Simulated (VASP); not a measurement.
# NbZnAu (NbZnAu in the AlB2 type) (P-6m2) in VASP: vibrations by perturbation theory with PBE

Aim: the vibrations by perturbation theory of NbZnAu (NbZnAu in the AlB2 type) with PBE.

Program: VASP 6.6.1. These are calculated values, not measurements. Logs are shortened: lines on timing, memory, paths and dates and some standing lists are left out, and cuts for length are marked.

**1. The cell of the first run**

The structure is hexagonal, space group P-6m2 (No. 187). The conventional cell has a = 4.484 Å, b = 4.484 Å, c = 2.865 Å, α = 90.00°, β = 90.00°, γ = 120.00°. Within 3.8 Å of Nb (site symmetry -6m2) lie 2 Nb at 2.86 Å and 6 Zn at 2.96 Å and 6 Au at 2.96 Å. Within 3.4 Å of Zn (site symmetry -6m2) lie 3 Au at 2.59 Å and 2 Zn at 2.86 Å and 6 Nb at 2.96 Å. Within 3.4 Å of Au (site symmetry -6m2) lie 3 Zn at 2.59 Å and 2 Au at 2.86 Å and 6 Nb at 2.96 Å.

**2. Vibrations by perturbation theory, PBE**

The input, INCAR:

```
  PREC = Accurate
  ENCUT = 520
  EDIFF = 1E-8
  ISMEAR = 1
  SIGMA = 0.2
  LREAL = False
  LASPH = True
  NELM = 60
  ALGO = Normal
  ISIF = 2
  LWAVE = False
  LCHARG = True
  GGA = PE
  NBANDS = 25
  IBRION = 8
  NSW = 1
```

The input, KPOINTS:

```
Automatic mesh
0
Gamma
  4 4 6
```

The input, POSCAR:

```
NbZnAu
1.0
    4.4841203045      0.0000034024      0.0000000000
   -2.2420630988      3.8833603961      0.0000000000
    0.0000000000      0.0000000000      2.8645692451
Nb Zn Au
1 1 1
Direct
    0.0000000000      0.0000000000      0.0000000000
    0.3333333333      0.6666666667      0.5000000000
    0.6666666667      0.3333333333      0.5000000000
```

Potentials or basis: VASP PAW PBE potentials, release 64 (Nb_sv, Zn, Au).

Command:

```sh
$ cat potpaw_PBE.64/Nb_sv/POTCAR potpaw_PBE.64/Zn/POTCAR potpaw_PBE.64/Au/POTCAR > POTCAR
$ mpirun -np 1 vasp_std > vasp.out
```

OUTCAR:

```text
PREC = Accurate
   ENCUT = 520
   EDIFF = 1E-8
   ISMEAR = 1
   LREAL = False
   LASPH = True
   NELM = 60
   ISIF = 2
   GGA = PE
   IBRION = 8
   NSW = 1

 ion  position               nearest neighbor table
   1  0.000  0.000  0.000-   2 2.96   3 2.96   2 2.96   3 2.96   2 2.96   2 2.96   3 2.96   3 2.96
                             3 2.96   3 2.96   2 2.96   2 2.96
   2  0.333  0.667  0.500-   3 2.59   3 2.59   3 2.59   1 2.96   1 2.96   1 2.96   1 2.96   1 2.96
                             1 2.96
   3  0.667  0.333  0.500-   2 2.59   2 2.59   2 2.59   1 2.96   1 2.96   1 2.96   1 2.96   1 2.96
                             1 2.96

  LATTYP: Found a hexagonal cell.
 ALAT       =     4.4841203045
 C/A-ratio  =     0.6388252434

  Lattice vectors:

 A1 = (   4.4841203045,   0.0000034024,   0.0000000000)
 A2 = (  -2.2420630988,   3.8833603961,   0.0000000000)
 A3 = (   0.0000000000,   0.0000000000,   2.8645692451)

Analysis of symmetry for initial positions (statically):
=====================================================================
 Subroutine PRICEL returns:
 Original cell was already a primitive cell.

 Routine SETGRP: Setting up the symmetry group for a
 hexagonal supercell.

 Subroutine GETGRP returns: Found 12 space group operations
 (whereof 12 operations were pure point group operations)
 out of a pool of 24 trial point group operations.

The static configuration has the point symmetry D_3h.

Analysis of symmetry for dynamics (positions and initial velocities):
=====================================================================
 Subroutine PRICEL returns:
 Original cell was already a primitive cell.

 Routine SETGRP: Setting up the symmetry group for a
 hexagonal supercell.

 Subroutine GETGRP returns: Found 12 space group operations
 (whereof 12 operations were pure point group operations)
 out of a pool of 24 trial point group operations.

The dynamic configuration has the point symmetry D_3h.

 Subroutine INISYM returns: Found 12 space group operations
 (whereof 12 operations are pure point group operations),
 and found     1 'primitive' translations

----------------------------------------------------------------------------------------

                                     Primitive cell

  volume of cell :      49.8821

  direct lattice vectors                    reciprocal lattice vectors
     4.484120305  0.000003402  0.000000000     0.223009084  0.128754580  0.000000000
    -2.242063099  3.883360396  0.000000000    -0.000000195  0.257508822  0.000000000
     0.000000000  0.000000000  2.864569245     0.000000000  0.000000000  0.349092626

  length of vectors
     4.484120305  4.484120304  2.864569245     0.257508822  0.257508822  0.349092626

  position of ions in fractional coordinates (direct lattice)
     0.000000000  0.000000000  0.000000000
     0.333333333  0.666666667  0.500000000
     0.666666667  0.333333333  0.500000000

  ion indices of the primitive-cell ions
   primitive index   ion index
                 1           1
                 2           2
                 3           3

----------------------------------------------------------------------------------------

 KPOINTS: Automatic mesh

Automatic generation of k-mesh.
 Grid dimensions read from file:
 generate k-points for:    4    4    6

 Generating k-lattice:

  Cartesian coordinates                     Fractional coordinates (reciprocal lattice)
     0.055752271  0.032188645  0.000000000     0.250000000 -0.000000000  0.000000000
    -0.000000049  0.064377206  0.000000000    -0.000000000  0.250000000  0.000000000
     0.000000000  0.000000000  0.058182104     0.000000000  0.000000000  0.166666667

  Length of vectors
     0.064377206  0.064377206  0.058182104

  Shift w.r.t. Gamma in fractional coordinates (k-lattice)
     0.000000000  0.000000000  0.000000000

 Subroutine IBZKPT returns following result:
 ===========================================

 Found     16 irreducible k-points:

 Following reciprocal coordinates:
            Coordinates               Weight
[... 35 lines left out ...]
   LREAL  =      F    real-space projection
   EDIFFG = 0.1E-06   stopping-criterion for IOM
   NSW    =      1    number of steps for IOM
   IBRION =      8    ionic relax: 0-MD 1-quasi-New 2-CG
   NFREE  =      0    steps in history (QN), initial steepest desc. (CG)
   ISIF   =      2    stress and relaxation
   ISYM   =      2    0-nonsym 1-usesym 2-fastsym
   POTIM  = 0.5000    time-step for ionic-motion
   TEBEG  =    0.0;   TEEND  =   0.0 temperature during run
   PSTRESS=    0.0 pullay stress
   NELECT =      36.0000    total number of electrons
   NUPDOWN=      -1.0000    fix difference up-down
   EMIN   =  10.00;   EMAX   =-10.00  energy-range for DOS
   EFERMI =   0.00;   METHOD = LEGACY
   ISMEAR =     1;   SIGMA  =   0.20  broadening in eV -4-tet -1-fermi 0-gaus
   EFERMI_NEDOS =   21; number of points for ismear=-14 and -15
   IALGO  =     38    algorithm
   IMIX   =      4    mixing-type and parameters
     AMIX     =   0.40;   BMIX     =  1.00
     AMIX_MAG =   1.60;   BMIX_MAG =  1.00
  volume/ion in A,a.u.               =      16.63       112.21
  Fermi-wavevector in a.u.,A,eV,Ry     =   1.468456  2.774979 29.339087  2.156362
  Thomas-Fermi vector in A             =   2.583951
   LORBIT       =      0    0 simple, 1 ext, 2 COOP (PROOUT), +10 PAW based schemes
   GGA     = PE    functional components
   LHFCALC =     F    Hartree Fock is set to
   AEXX    =    0.0000 exact exchange contribution
   IVDW    =     0    specifies the selected vdW correction
   LEPSILON=     F    determine dielectric tensor
   LRPA    =     F    only Hartree local field effects (RPA)
 non-spin polarized calculation
 Methfessel and Paxton  Order N= 1 SIGMA  =   0.20
  energy-cutoff  :      520.00
  volume of cell :       49.88
 maximum number of plane-waves:      1373
 NGX is ok and might be reduce to    36
   NGX = 17   NGY = 17   NGZ = 11

--------------------------------------- Ionic step        1  -------------------------------------------

 number of electron      35.9999985 magnetization

 Free energy of the ion-electron system (eV)
  ---------------------------------------------------
  ext. energy  EPLUGINS =         0.00000000
  ---------------------------------------------------
  free energy    TOTEN  =       -14.81539641 eV

  energy without entropy =      -14.80782953  energy(sigma->0) =      -14.81287412

 E-fermi :   8.7077     XC(G=0): -12.3488

 val. band max:        8.6810880525   @ k =   0.5000   0.0000   0.3333
 cond. band min:       8.7161841570   @ k =   0.2500   0.0000   0.5000
 fundamental gap:      0.0350961045
 Fermi energy:         8.7077235439

 k-point     1 :       0.0000    0.0000    0.0000
  band No.  band energies     occupation
      1     -46.7627      2.00000
      2     -22.9236      2.00000
      3     -22.9236      2.00000
      4     -22.1009      2.00000
      5      -0.7497      2.00000
      6       1.0132      2.00000
[... 437 lines left out ...]
     24      13.4692      0.00000
     25      17.2570      0.00000

------------------------ aborting loop because EDIFF is reached ----------------------------------------

  FORCE on cell =-STRESS in cart. coord.  units (eV):
  Direction    XX          YY          ZZ          XY          YZ          ZX
  --------------------------------------------------------------------------------------
  -------------------------------------------------------------------------------------
  Total       -0.0192625     -0.0192625      0.0994326     -0.0000000      0.0000000      0.0000000
  in kB       -0.6186966     -0.6186966      3.1937065     -0.0000000      0.0000000      0.0000000
  external PRESSURE =       0.6521044 kB  Pullay stress =       0.0000000 kB

 VOLUME and BASIS-vectors are now :
 -----------------------------------------------------------------------------
  energy-cutoff  :      520.00
  volume of cell :       49.88
      direct lattice vectors                 reciprocal lattice vectors
     4.484120305  0.000003402  0.000000000     0.223009084  0.128754580  0.000000000
    -2.242063099  3.883360396  0.000000000    -0.000000195  0.257508822  0.000000000
     0.000000000  0.000000000  2.864569245     0.000000000  0.000000000  0.349092626

 POSITION                                       TOTAL-FORCE (eV/Angst)
 -----------------------------------------------------------------------------------
      0.00000      0.00000      0.00000         0.000000     -0.000000      0.000000
     -0.00000      2.58891      1.43228         0.000000      0.000000      0.000000
      2.24206      1.29446      1.43228        -0.000000      0.000000      0.000000
 -----------------------------------------------------------------------------------
    total drift:                                0.000001     -0.000000     -0.000000

  FREE ENERGIE OF THE ION-ELECTRON SYSTEM (eV)
  ---------------------------------------------------
  free  energy   TOTEN  =       -14.8153964139 eV

  energy  without entropy=      -14.8078295276  energy(sigma->0) =      -14.81287412

[... ionic steps 2 to 9 ...]

--------------------------------------- Ionic step       10  -------------------------------------------

------------------------ aborting loop because EDIFF is reached ----------------------------------------

[... ionic steps 11 to 11 ...]

--------------------------------------- Ionic step       12  -------------------------------------------

 Free energy of the ion-electron system (eV)
  ---------------------------------------------------
  ---------------------------------------------------
  free energy    TOTEN  =        -0.27128065 eV

  energy without entropy =       -0.27128066

------------------------ aborting loop because EDIFF is reached ----------------------------------------

 INTERNAL STRAIN TENSOR  FOR ION    3  DIRECTION 3   (eV/Angst):
 -----------------------------------------------------------------------------
     0.00403  0.00000 -0.00000
     0.00000  0.00403 -0.00000
     0.00000  0.00000 -0.00051

 INTERNAL STRAIN TENSOR FOR ION    3 for displacements in x,y,z  (eV/Angst):
          X           Y           Z          XY          YZ          ZX
  --------------------------------------------------------------------------------
  x    -0.00000     0.00000     0.00000     2.17443     0.00000     0.00000
  y     2.17443    -2.17443    -0.00000     0.00000     0.00000     0.00000
  z     0.00000     0.00000     0.00000     0.00000    -0.00000     0.00000

 SECOND DERIVATIVES (NOT SYMMETRIZED)
 ------------------------------------
               1X          1Y          1Z          2X          2Y          2Z          3X          3Y          3Z
  1X    -5.768332   -0.000000    0.000000    2.168933    0.000000    0.000000    3.599399    0.000000    0.000000
  1Y    -0.000000   -5.768332    0.000000    0.000000    2.168933    0.000000    0.000000    3.599399    0.000000
  1Z     0.000000    0.000000   -3.664244    0.000000    0.000000    1.511865   -0.000000    0.000000    2.152379
  2X     2.142972    0.000000    0.000000   -8.590859   -0.000000    0.000000    6.447888    0.000000    0.000000
  2Y     0.000000    2.142972    0.000000   -0.000000   -8.590859    0.000000    0.000000    6.447888    0.000000
  2Z     0.000000    0.000000    1.476266   -0.000000   -0.000000   -1.458148    0.000000    0.000000   -0.018118
  3X     3.608745    0.000000    0.000000    6.470417    0.000000    0.000000  -10.079161   -0.000000    0.000000
  3Y     0.000000    3.608745    0.000000    0.000000    6.470417    0.000000   -0.000000  -10.079161    0.000000
  3Z    -0.000000    0.000000    2.161762   -0.000000    0.000000    0.004734   -0.000000   -0.000000   -2.166495

 Eigenvectors and eigenvalues of the dynamical matrix
 ----------------------------------------------------

   1 f  =    6.303098 THz    39.603533 2PiTHz  210.248718 cm-1    26.067507 meV
             X         Y         Z           dx          dy          dz
      0.000000  0.000000  0.000000    -0.128024   -0.038243    0.000000
     -0.000002  2.588908  1.432285     0.857638    0.256195   -0.000000
      2.242059  1.294456  1.432285    -0.407607   -0.121761   -0.000000
[... 43 lines left out ...]
   9 f/i=    0.022074 THz     0.138698 2PiTHz    0.736324 cm-1     0.091293 meV
             X         Y         Z           dx          dy          dz
      0.000000  0.000000  0.000000     0.000000    0.000000   -0.511662
     -0.000002  2.588908  1.432285     0.000000    0.000000   -0.437827
      2.242059  1.294456  1.432285     0.000000    0.000000   -0.739263

--------------------------------------------------------------------------------------------------------

 ELASTIC MODULI CONTR FROM IONIC RELAXATION (kBar)
 Direction    XX          YY          ZZ          XY          YZ          ZX
 --------------------------------------------------------------------------------
 XX         -99.1182     99.1182      0.0000     -0.0000     -0.0000     -0.0000
 YY          99.1182    -99.1182     -0.0000     -0.0000      0.0000      0.0000
 ZZ           0.0000     -0.0000     -0.0000     -0.0000      0.0000     -0.0000
 XY          -0.0000     -0.0000     -0.0000    -99.1182      0.0000     -0.0000
 YZ          -0.0000      0.0000      0.0000      0.0000     -0.0000      0.0000
 ZX          -0.0000      0.0000     -0.0000     -0.0000      0.0000     -0.0000
 --------------------------------------------------------------------------------
```

Run time: 5.5 min. Hardware: 1 thread of Intel Xeon 6975P-C (Granite Rapids), shared host; peak memory 0.33 GiB.

What came out:

```
Highest phonon frequency at Γ : 210 cm⁻¹
```

Phonon frequencies in cm⁻¹ (negative: imaginary):
| q point | frequencies |
| --- | --- |
| (0.000, 0.000, 0.000) | -1 0 0 67 123 149 149 210 210 |

Caveat: the k points lie up to 0.40 Å⁻¹ apart; spin-orbit coupling is left out, which moves the levels of the heavy elements.
